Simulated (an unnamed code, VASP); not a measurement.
# In7Ga11N18 (random wurtzite alloy of GaN and InN) in two plane-wave programs

One calculation is typed for both programs; each brings its own data sets and cutoff. How far apart do they land? The cell is taken from a series of runs on this material, whose earlier steps may have relaxed or scaled it; both programs get it as it stands.

Main program and level: unnamed code; plane waves, with VASP 6.6.1 beside it; single point at PBE.

**1. Set-up**

The cell holds 72 atoms: 22 Ga, 36 N and 14 In. Its edges and angles: a = 9.982 Å, b = 9.982 Å, c = 10.773 Å, α = 90.0°, β = 90.0°, γ = 120.0°. It derives from GaN (wurtzite), repeated 3×3×2. As first built, before any earlier steps moved the atoms: wurtzite GaN, 3 x 3 x 2 conventional cells, 14 of 36 Ga sites given to In at random (x = 0.389), lattice by Vegard's rule (a = 3.327 A, c = 5.386 A); every coordinate displaced by a Gaussian of 0.07 A.

Structure file:

```cif
data_structure
_symmetry_space_group_name_H-M 'P 1'
_symmetry_Int_Tables_number 1
_cell_length_a 9.9822
_cell_length_b 9.9822
_cell_length_c 10.7728
_cell_angle_alpha 90.000
_cell_angle_beta 90.000
_cell_angle_gamma 120.000
_cell_volume 929.63
loop_
_atom_site_label
_atom_site_type_symbol
_atom_site_fract_x
_atom_site_fract_y
_atom_site_fract_z
_atom_site_occupancy
Ga1 Ga 0.01397 0.00571 0.00557 1
Ga2 Ga 0.98533 0.98542 0.49295 1
Ga3 Ga 0.12791 0.21649 0.75099 1
Ga4 Ga 0.00088 0.33566 0.00307 1
Ga5 Ga 0.11105 0.56021 0.24146 1
Ga6 Ga 0.12691 0.56876 0.74233 1
Ga7 Ga 0.12282 0.88205 0.74037 1
Ga8 Ga 0.32592 0.99554 0.99139 1
Ga9 Ga 0.33977 0.01608 0.50039 1
Ga10 Ga 0.44733 0.23516 0.76462 1
Ga11 Ga 0.33633 0.33115 0.99723 1
Ga12 Ga 0.43516 0.55692 0.25959 1
Ga13 Ga 0.33333 0.31375 0.49506 1
Ga14 Ga 0.43699 0.89507 0.24388 1
Ga15 Ga 0.32493 0.65075 0.50844 1
Ga16 Ga 0.66278 0.00062 0.99471 1
Ga17 Ga 0.78367 0.23288 0.25276 1
Ga18 Ga 0.66990 0.00202 0.50306 1
Ga19 Ga 0.78811 0.20880 0.74901 1
Ga20 Ga 0.65801 0.33113 0.99339 1
Ga21 Ga 0.76375 0.54768 0.25258 1
Ga22 Ga 0.66320 0.66104 0.49355 1
N23 N 0.12371 0.22755 0.05120 1
N24 N 0.00066 0.99779 0.31042 1
N25 N 0.11985 0.22794 0.55865 1
N26 N 0.99164 0.98911 0.80884 1
N27 N 0.10535 0.54317 0.05739 1
N28 N 0.00613 0.33311 0.31464 1
N29 N 0.10356 0.56356 0.55708 1
N30 N 0.99851 0.33481 0.80997 1
N31 N 0.11604 0.88785 0.05583 1
N32 N 0.99637 0.65860 0.31723 1
N33 N 0.11323 0.89119 0.56157 1
N34 N 0.99227 0.66770 0.81150 1
N35 N 0.43386 0.21981 0.05522 1
N36 N 0.33197 0.99957 0.31424 1
N37 N 0.44468 0.21639 0.56586 1
N38 N 0.34231 0.01651 0.80988 1
N39 N 0.46009 0.55610 0.06383 1
N40 N 0.33176 0.33758 0.30368 1
N41 N 0.44441 0.55792 0.56400 1
N42 N 0.34857 0.33577 0.79998 1
N43 N 0.45209 0.89979 0.06487 1
N44 N 0.34579 0.68529 0.32317 1
N45 N 0.43952 0.87643 0.56615 1
N46 N 0.32686 0.66312 0.81729 1
N47 N 0.78329 0.22581 0.05773 1
N48 N 0.65844 0.00130 0.31114 1
N49 N 0.78609 0.21205 0.56879 1
N50 N 0.67157 0.98403 0.80372 1
N51 N 0.77425 0.55970 0.05482 1
N52 N 0.66832 0.33327 0.30732 1
N53 N 0.77217 0.55468 0.55552 1
N54 N 0.67419 0.34180 0.80950 1
N55 N 0.78690 0.90327 0.06294 1
N56 N 0.65392 0.66747 0.30086 1
N57 N 0.78705 0.89291 0.56370 1
N58 N 0.66528 0.65513 0.81795 1
In59 In 0.11418 0.23267 0.25569 1
In60 In 0.00512 0.34288 0.50068 1
In61 In 0.00363 0.67496 0.00722 1
In62 In 0.11217 0.87707 0.24643 1
In63 In 0.99264 0.65765 0.49363 1
In64 In 0.45589 0.22558 0.25574 1
In65 In 0.45505 0.55861 0.74943 1
In66 In 0.33260 0.65991 0.00550 1
In67 In 0.46110 0.89342 0.76589 1
In68 In 0.65679 0.32063 0.49069 1
In69 In 0.77486 0.55951 0.74821 1
In70 In 0.66445 0.67065 0.00386 1
In71 In 0.78216 0.89297 0.25081 1
In72 In 0.78163 0.87520 0.74544 1
```

**2. The unnamed code: relaxation, PBE**

The unnamed code runs on its default PAW (the set named soft_2) files.

This run makes the geometry at which the two programs are then compared.

Contents of input.yaml:

```yaml
crystal:
  lattice:
    - [9.9822, 0.0, 0.0]
    - [-4.9911, 8.64484, 0.0]
    - [0.0, 0.0, 10.7728]
  atoms:
    - { symbol: Ga, position: [0.01396, 0.00571, 0.00557] }
    - { symbol: "N", position: [0.12371, 0.22755, 0.0512] }
    - { symbol: In, position: [0.11418, 0.23267, 0.25569] }
    - { symbol: "N", position: [0.00066, 0.99779, 0.31042] }
    - { symbol: Ga, position: [0.98533, 0.98542, 0.49295] }
    - { symbol: "N", position: [0.11985, 0.22794, 0.55865] }
    - { symbol: Ga, position: [0.12791, 0.21649, 0.75099] }
    - { symbol: "N", position: [0.99164, 0.98911, 0.80884] }
    - { symbol: Ga, position: [0.00088, 0.33566, 0.00307] }
    - { symbol: "N", position: [0.10535, 0.54317, 0.05739] }
    - { symbol: Ga, position: [0.11105, 0.56021, 0.24146] }
    - { symbol: "N", position: [0.00613, 0.33311, 0.31464] }
    - { symbol: In, position: [0.00512, 0.34287, 0.50068] }
    - { symbol: "N", position: [0.10356, 0.56356, 0.55708] }
    - { symbol: Ga, position: [0.12691, 0.56876, 0.74233] }
    - { symbol: "N", position: [0.9985, 0.33481, 0.80997] }
    - { symbol: In, position: [0.00364, 0.67496, 0.00722] }
    - { symbol: "N", position: [0.11604, 0.88785, 0.05583] }
    - { symbol: In, position: [0.11217, 0.87707, 0.24643] }
    - { symbol: "N", position: [0.99637, 0.6586, 0.31723] }
    - { symbol: In, position: [0.99264, 0.65765, 0.49363] }
    - { symbol: "N", position: [0.11323, 0.89119, 0.56157] }
    - { symbol: Ga, position: [0.12282, 0.88205, 0.74037] }
    - { symbol: "N", position: [0.99228, 0.66771, 0.8115] }
    - { symbol: Ga, position: [0.32591, 0.99554, 0.99139] }
    - { symbol: "N", position: [0.43386, 0.21981, 0.05522] }
    - { symbol: In, position: [0.45589, 0.22558, 0.25574] }
    - { symbol: "N", position: [0.33198, 0.99957, 0.31424] }
    - { symbol: Ga, position: [0.33977, 0.01608, 0.50039] }
    - { symbol: "N", position: [0.44468, 0.2164, 0.56586] }
    - { symbol: Ga, position: [0.44733, 0.23516, 0.76462] }
    - { symbol: "N", position: [0.34231, 0.01651, 0.80988] }
    - { symbol: Ga, position: [0.33632, 0.33114, 0.99723] }
    - { symbol: "N", position: [0.46009, 0.5561, 0.06383] }
    - { symbol: Ga, position: [0.43516, 0.55692, 0.25959] }
    - { symbol: "N", position: [0.33176, 0.33758, 0.30368] }
    - { symbol: Ga, position: [0.33333, 0.31375, 0.49506] }
    - { symbol: "N", position: [0.44441, 0.55792, 0.564] }
    - { symbol: In, position: [0.45505, 0.55861, 0.74943] }
    - { symbol: "N", position: [0.34857, 0.33577, 0.79998] }
    - { symbol: In, position: [0.3326, 0.65991, 0.0055] }
    - { symbol: "N", position: [0.45209, 0.89979, 0.06487] }
    - { symbol: Ga, position: [0.437, 0.89507, 0.24388] }
    - { symbol: "N", position: [0.34579, 0.68529, 0.32317] }
    - { symbol: Ga, position: [0.32493, 0.65075, 0.50844] }
    - { symbol: "N", position: [0.43952, 0.87643, 0.56615] }
    - { symbol: In, position: [0.4611, 0.89342, 0.76589] }
    - { symbol: "N", position: [0.32686, 0.66312, 0.81729] }
    - { symbol: Ga, position: [0.66278, 0.00063, 0.99471] }
    - { symbol: "N", position: [0.78329, 0.22581, 0.05773] }
    - { symbol: Ga, position: [0.78367, 0.23288, 0.25276] }
    - { symbol: "N", position: [0.65844, 0.00129, 0.31114] }
    - { symbol: Ga, position: [0.6699, 0.00202, 0.50306] }
    - { symbol: "N", position: [0.7861, 0.21205, 0.56879] }
    - { symbol: Ga, position: [0.78812, 0.2088, 0.74901] }
    - { symbol: "N", position: [0.67156, 0.98403, 0.80372] }
    - { symbol: Ga, position: [0.65801, 0.33113, 0.99339] }
    - { symbol: "N", position: [0.77425, 0.5597, 0.05482] }
    - { symbol: Ga, position: [0.76375, 0.54768, 0.25258] }
    - { symbol: "N", position: [0.66832, 0.33327, 0.30732] }
    - { symbol: In, position: [0.65679, 0.32063, 0.49069] }
    - { symbol: "N", position: [0.77217, 0.55468, 0.55552] }
    - { symbol: In, position: [0.77486, 0.55951, 0.74821] }
    - { symbol: "N", position: [0.67419, 0.3418, 0.8095] }
    - { symbol: In, position: [0.66446, 0.67066, 0.00386] }
    - { symbol: "N", position: [0.7869, 0.90327, 0.06294] }
    - { symbol: In, position: [0.78216, 0.89297, 0.25081] }
    - { symbol: "N", position: [0.65391, 0.66747, 0.30086] }
    - { symbol: Ga, position: [0.6632, 0.66104, 0.49355] }
    - { symbol: "N", position: [0.78705, 0.89291, 0.5637] }
    - { symbol: In, position: [0.78163, 0.8752, 0.74544] }
    - { symbol: "N", position: [0.66528, 0.65513, 0.81795] }
kpoints:
  mp_grid: { grid: [2, 2, 1] }
hamiltonian:
  xc: pbe
scf:
  occupations: { method: fermi_dirac, width: 0.05 }
output:
  forces: true
relax:
  f_tol: 0.05
  max_steps: 44
  cell: {}
```

Command:

```
$ dft run input.yaml --threads 4 --pin off --max-ram 8192MiB --backend cpu --events-out ev --progress --plain --runs-dir out
```

Numbers of over 12 decimals in the logs are rounded to 6 here.

What it wrote:

```text
Engine: dft, aarch64-unknown-linux-gnu
Pseudopotentials: kind: paw
Pseudopotential: Ga, paw, valence charge 13, recommended cutoff 420 eV (normal), Ga.paw
Pseudopotential: N, paw, valence charge 5, recommended cutoff 420 eV (normal), N.paw
Pseudopotential: In, paw, valence charge 13, recommended cutoff 420 eV (normal), In.paw
Functional definition: PBE
  parameter kappa = 0.804
  parameter beta = 0.066725
  exchange = pbe_x(kappa = kappa, mu = beta*pi^2/3)
  correlation = pbe_c(beta = beta)
Crystal: 72 atoms, lattice volume = 929.634 Å³
Basis set: ecut = 420 eV, 18169 PW (Γ), exchange–correlation on 144×144×150 points (8 copies of the dense FFT grid, shifted against one another)
Bands: 396, of which v1, the nominal top of the filled ones, is band 324 counted from 1 (323 counted from 0)
Symmetry: 1 space group operations
Space group: P1 (ITA 1), of the structure as read, at distance tolerance 9.8e-5 Å
k-points: 4
Non-local potential: Ga, projectors of the file, l = 0: 2, l = 1: 2, l = 2: 3, l = 3: 1
Non-local potential: N, projectors of the file, l = 0: 2, l = 1: 2, l = 2: 1
Non-local potential: In, projectors of the file, l = 0: 2, l = 1: 2, l = 2: 2, l = 3: 2
PAW form: soft (Blöchl's): semilocal exchange-correlation on the pseudo side does not see the compensation charge
PAW one-centre angular grid: Ga, 590 points (default); XC on 64 Gauss nodes
PAW one-centre angular grid: N, 110 points (default); XC on 64 Gauss nodes
PAW one-centre angular grid: In, 590 points (default); XC on 64 Gauss nodes
Initial density: superposition of atomic densities (neutral atoms: chi_scale 0, normalization atom), corrected by the library's trained network
Initial wavefunctions: pseudopotential atomic-orbital guess
Functional: x = pbe(κ = 0.804, μ = 0.219515), c = pbe(β = 0.066725)
SCF iter   1: F=—  HF=-175417.881947 eV  |F-HF|=—  |Δ(HF+E_count)|=         —  Δρ=2.02e-3  dr2=4.67e-2  ethr=1.77e-3  ⟨swp⟩=6.0  Hψ=5799  notcnv=0  defer=4
preconditioner: auto → Resta (q_TF=auto, 2.569 Å⁻¹)  ε∞=4.9  [insulator: Δε(μ)=0.541 eV  Ē_g=15.747 eV  σ=0.050 eV  W_gap=0.99  n_scr=242 (ndim 8)  ℏωp=31.0 eV  f_vac=0.010  D(μ)=0.10/eV (n_scr^D=0)  ε∞_Penn≈4.9]
SCF iter   2: F=—  HF=-175417.884795 eV  |F-HF|=—  |Δ(HF+E_count)|=   2.85e-3  Δρ=9.87e-4  dr2=1.27e-2  ethr=7.21e-6  ⟨swp⟩=2.0  Hψ=2716  notcnv=0  defer=212
SCF iter   3: F=—  HF=-175417.885196 eV  |F-HF|=—  |Δ(HF+E_count)|=   4.00e-4  Δρ=1.93e-4  dr2=4.90e-4  ethr=1.95e-6  ⟨swp⟩=2.0  Hψ=1954  notcnv=0  defer=212
SCF iter   4: F=—  HF=-175417.885201 eV  |F-HF|=—  |Δ(HF+E_count)|=   5.70e-6  Δρ=8.68e-5  dr2=7.53e-5  ethr=7.56e-8  ⟨swp⟩=2.0  Hψ=2595  notcnv=0  defer=212
SCF iter   5: F=—  HF=-175417.884550 eV  |F-HF|=—  |Δ(HF+E_count)|=   6.51e-4  Δρ=3.66e-5  dr2=1.21e-5  ethr=1.16e-8  ⟨swp⟩=2.0  Hψ=2619  notcnv=0  defer=212
SCF iter   6: F=—  HF=-175417.884548 eV  |F-HF|=—  |Δ(HF+E_count)|=   2.20e-6  Δρ=1.33e-5  dr2=1.80e-6  ethr=1.86e-9  ⟨swp⟩=2.0  Hψ=2595  notcnv=0  defer=212
SCF iter   7: F=—  HF=-175417.884549 eV  |F-HF|=—  |Δ(HF+E_count)|=   9.65e-7  Δρ=3.16e-6  dr2=1.15e-7  ethr=2.78e-10  ⟨swp⟩=2.8  Hψ=2421  notcnv=0  defer=212
SCF iter   8: F=-175417.884549 eV  HF=-175417.884549 eV  |F-HF|=9.26e-9  |Δ(HF+E_count)|=   9.27e-8  Δρ=1.09e-6  dr2=9.27e-9  ethr=1.54e-11  ⟨swp⟩=3.0  Hψ=4192  notcnv=0
SCF 1 converged in 8 iterations: F = -175417.884549 eV  dr2 = 9.27e-9
  greatest PAW one-centre occupation: 0.996 electrons in one spin orbital (limit 2), on the Ga atom at site 32 (counted from 0), in its partial waves of l = 2
relax step   1: F+E_penalty+E_count = -175417.88454890 eV  Δ(F+E_penalty+E_count) = +0.000e0 eV  max|allowed force component| = 5.511e0 eV/Å  Δτ_max = 0.0000 Å  P = +10.910 GPa  Ω = 929.634 Å³  (8 SCF iters, dr2 threshold 1.00e-7 eV, accepted)
Crystal: 72 atoms, lattice volume = 965.030 Å³
Basis set: ecut = 420 eV, 18889 PW (Γ), exchange–correlation on 144×144×150 points (8 copies of the dense FFT grid, shifted against one another)
Initial density: handed on by an earlier stage of this run
Initial wavefunctions: those handed on with the density
iter 1 solved again at ethr=3.73e-4 eV; its pass at ethr=3.10e-3 eV (dr2=2.42e0 eV) is discarded
SCF iter   1: F=—  HF=-175431.555634 eV  |F-HF|=—  |Δ(HF+E_count)|=         —  Δρ=1.89e-2  dr2=2.43e0  ethr=3.73e-4  ⟨swp⟩=4.8  Hψ=7122  notcnv=0
preconditioner: auto → Resta (q_TF=auto, 2.553 Å⁻¹)  ε∞=4.8  [insulator: Δε(μ)=0.532 eV  Ē_g=15.604 eV  σ=0.050 eV  W_gap=0.99  n_scr=246 (ndim 8)  ℏωp=30.4 eV  f_vac=0.017  D(μ)=0.12/eV (n_scr^D=0)  ε∞_Penn≈4.8]
SCF iter   2: F=—  HF=-175431.029286 eV  |F-HF|=—  |Δ(HF+E_count)|=   5.26e-1  Δρ=8.16e-3  dr2=4.02e-1  ethr=3.73e-4  ⟨swp⟩=4.2  Hψ=3279  notcnv=0
SCF iter   3: F=—  HF=-175430.961092 eV  |F-HF|=—  |Δ(HF+E_count)|=   6.82e-2  Δρ=3.43e-3  dr2=8.98e-2  ethr=6.21e-5  ⟨swp⟩=3.0  Hψ=3167  notcnv=0
[...]
atom  32  N     -0.00007392     0.00004227    -0.00020567
  atom  33  Ga     0.00011058    -0.00022024    -0.00026006
  atom  34  N     -0.00055835     0.00016487     0.00073797
  atom  35  Ga     0.00018841    -0.00034719     0.00025663
  atom  36  N      0.00017091     0.00016495     0.00019067
  atom  37  Ga    -0.00029371    -0.00025086     0.00013325
  atom  38  N      0.00021739     0.00037033    -0.00065960
  atom  39  In     0.00034155    -0.00003338     0.00098582
  atom  40  N     -0.00030926    -0.00047591    -0.00012340
  atom  41  In     0.00000941     0.00018464    -0.00054066
  atom  42  N      0.00027261     0.00020218     0.00051916
  atom  43  Ga    -0.00012595    -0.00027020    -0.00038987
  atom  44  N      0.00041499     0.00014820    -0.00084469
  atom  45  Ga    -0.00006839     0.00032868     0.00050050
  atom  46  N      0.00031624    -0.00052532    -0.00051844
  atom  47  In    -0.00057148    -0.00009886     0.00026567
  atom  48  N      0.00026967     0.00046317     0.00058812
  atom  49  Ga     0.00011772     0.00035961    -0.00032882
  atom  50  N      0.00016147     0.00026102    -0.00017805
  atom  51  Ga    -0.00007360    -0.00006864    -0.00022596
  atom  52  N      0.00032661    -0.00020167    -0.00016233
  atom  53  Ga    -0.00044093    -0.00026493     0.00015698
  atom  54  N      0.00010546     0.00029459     0.00059596
  atom  55  Ga     0.00031954    -0.00000374     0.00002887
[...]
atom  65  In     0.00095573     0.00063222    -0.00096252
  atom  66  N     -0.00023605    -0.00022265     0.00021539
  atom  67  In     0.00010311    -0.00014237    -0.00136499
  atom  68  N     -0.00017975     0.00021368    -0.00073018
  atom  69  Ga    -0.00016630    -0.00061481     0.00040126
  atom  70  N      0.00014594    -0.00016437    -0.00083173
  atom  71  In     0.00005302    -0.00016890     0.00082146
  atom  72  N     -0.00009656     0.00021184     0.00071920
  max |Σ_I F_I| component: 9.12e-7 eV/Å
--- Stress (GPa, compression-positive) ---
        0.003542      -0.000211       0.000009
       -0.000211       0.004336       0.000354
        0.000009       0.000354       0.006920
  P = ⅓ Tr σ = 0.0049 GPa (0.049 kbar)
--- Relaxed structure (6 steps of the walk, 6 accepted, 2 SCFs on fresh bases) ---
  F+E_penalty+E_count = -175433.65820146 eV   max|allowed force component| = 1.365e-3 eV/Å   (the final SCF, on the basis selected at the relaxed cell)
  cell:  # Å, volume = 958.5271 Å³
    - [10.056585, -6.861760435309178e-5, 0.00132391]
    - [-5.028352, 8.730885, -0.00675509]
    - [0.00142876, -0.00759299, 10.916854]
  atoms:
    - { symbol: Ga, position: [0.00644545, 0.0075144, -0.00817813] }
    - { symbol: N, position: [0.112276, 0.222846, 0.045682] }
    - { symbol: In, position: [0.113275, 0.226979, 0.244449] }
    - { symbol: N, position: [0.00600209, 1.004198, 0.326791] }
    - { symbol: Ga, position: [1.006716, 1.003452, 0.505273] }
    - { symbol: N, position: [0.120853, 0.216228, 0.570465] }
    - { symbol: Ga, position: [0.115270, 0.221267, 0.753143] }
    - { symbol: N, position: [1.015411, 1.006876, 0.810949] }
    - { symbol: Ga, position: [-0.00139293, 0.329732, -0.00472407] }
    - { symbol: N, position: [0.102265, 0.535959, 0.068682] }
    - { symbol: Ga, position: [0.108172, 0.549912, 0.248238] }
    - { symbol: N, position: [-0.00857055, 0.337843, 0.306573] }
    - { symbol: In, position: [0.0011293, 0.328859, 0.504178] }
    - { symbol: N, position: [0.130736, 0.563140, 0.566903] }
    - { symbol: Ga, position: [0.114812, 0.554997, 0.748295] }
    - { symbol: N, position: [1.001454, 0.334251, 0.809259] }
    - { symbol: In, position: [0.0033906, 0.666198, -0.00210219] }
    - { symbol: N, position: [0.120976, 0.906620, 0.051284] }
    - { symbol: In, position: [0.115274, 0.888951, 0.248533] }
    - { symbol: N, position: [0.994408, 0.652221, 0.300210] }
    - { symbol: In, position: [1.006065, 0.671631, 0.499180] }
    - { symbol: N, position: [0.121641, 0.904066, 0.566584] }
    - { symbol: Ga, position: [0.119289, 0.896755, 0.749279] }
    - { symbol: N, position: [1.018586, 0.676438, 0.798926] }
    - { symbol: Ga, position: [0.337709, 1.006801, 0.995824] }
    - { symbol: N, position: [0.444906, 0.222103, 0.048338] }
    - { symbol: In, position: [0.447322, 0.223010, 0.246402] }
    - { symbol: N, position: [0.342598, 0.994867, 0.322734] }
    - { symbol: Ga, position: [0.335159, 0.0009746, 0.503020] }
    - { symbol: N, position: [0.430988, 0.214419, 0.569028] }
    - { symbol: Ga, position: [0.439766, 0.217129, 0.753312] }
    - { symbol: N, position: [0.328984, 0.00636999, 0.814831] }
    - { symbol: Ga, position: [0.332126, 0.328100, 0.995855] }
    - { symbol: N, position: [0.433640, 0.533069, 0.074840] }
    - { symbol: Ga, position: [0.442424, 0.551122, 0.256284] }
    - { symbol: N, position: [0.339243, 0.343196, 0.323261] }
    - { symbol: Ga, position: [0.333196, 0.330464, 0.503034] }
    - { symbol: N, position: [0.445439, 0.556255, 0.543786] }
    - { symbol: In, position: [0.439142, 0.549368, 0.741937] }
    - { symbol: N, position: [0.328971, 0.320574, 0.814589] }
    - { symbol: In, position: [0.335207, 0.666643, 0.00894158] }
    - { symbol: N, position: [0.453779, 0.907285, 0.067903] }
    - { symbol: Ga, position: [0.447743, 0.892643, 0.253469] }
    - { symbol: N, position: [0.333725, 0.667364, 0.306289] }
    - { symbol: Ga, position: [0.337842, 0.668542, 0.491687] }
    - { symbol: N, position: [0.445894, 0.887236, 0.548286] }
    - { symbol: In, position: [0.445139, 0.891443, 0.747462] }
    - { symbol: N, position: [0.321791, 0.660067, 0.812381] }
    - { symbol: Ga, position: [0.672070, 0.0092506, 1.003309] }
[...]
- { symbol: Ga, position: [0.779794, 0.225924, 0.243510] }
[...]
- { symbol: Ga, position: [0.664937, -0.00103804, 0.495934] }
[...]
- { symbol: Ga, position: [0.778382, 0.220058, 0.756356] }
[...]
- { symbol: Ga, position: [0.664896, 0.325761, 0.998278] }
    - { symbol: N, position: [0.771213, 0.536484, 0.065469] }
    - { symbol: Ga, position: [0.777720, 0.547498, 0.247114] }
    - { symbol: N, position: [0.681152, 0.337075, 0.303570] }
    - { symbol: In, position: [0.662735, 0.326439, 0.500162] }
    - { symbol: N, position: [0.769899, 0.562551, 0.553968] }
    - { symbol: In, position: [0.778609, 0.551522, 0.749800] }
    - { symbol: N, position: [0.658711, 0.316834, 0.814753] }
    - { symbol: In, position: [0.665369, 0.665644, 0.0082916] }
    - { symbol: N, position: [0.790816, 0.908417, 0.054774] }
    - { symbol: In, position: [0.777933, 0.891506, 0.254438] }
    - { symbol: N, position: [0.662038, 0.651186, 0.307543] }
    - { symbol: Ga, position: [0.664494, 0.665885, 0.490377] }
    - { symbol: N, position: [0.777410, 0.888281, 0.543517] }
    - { symbol: In, position: [0.782985, 0.895593, 0.744710] }
    - { symbol: N, position: [0.665543, 0.668105, 0.813262] }
```

Elapsed: 5.1 min, on 4 threads of Arm Neoverse V2, shared host.

(Continued in part 2 of 2.)

[Lines on the potential files, build, host, timing and source positions are cut from VASP's logs without a mark.]

[Logs are printed without paths, hosts, clocks, repeated set-up lines and the standing remarks that a program may print on its own settings, such as how far it seeks lower states.]

[Hosts, paths, dates, database ids (printed as entryN), source tags and the programs' standing remarks are cut or masked in the printed files.]
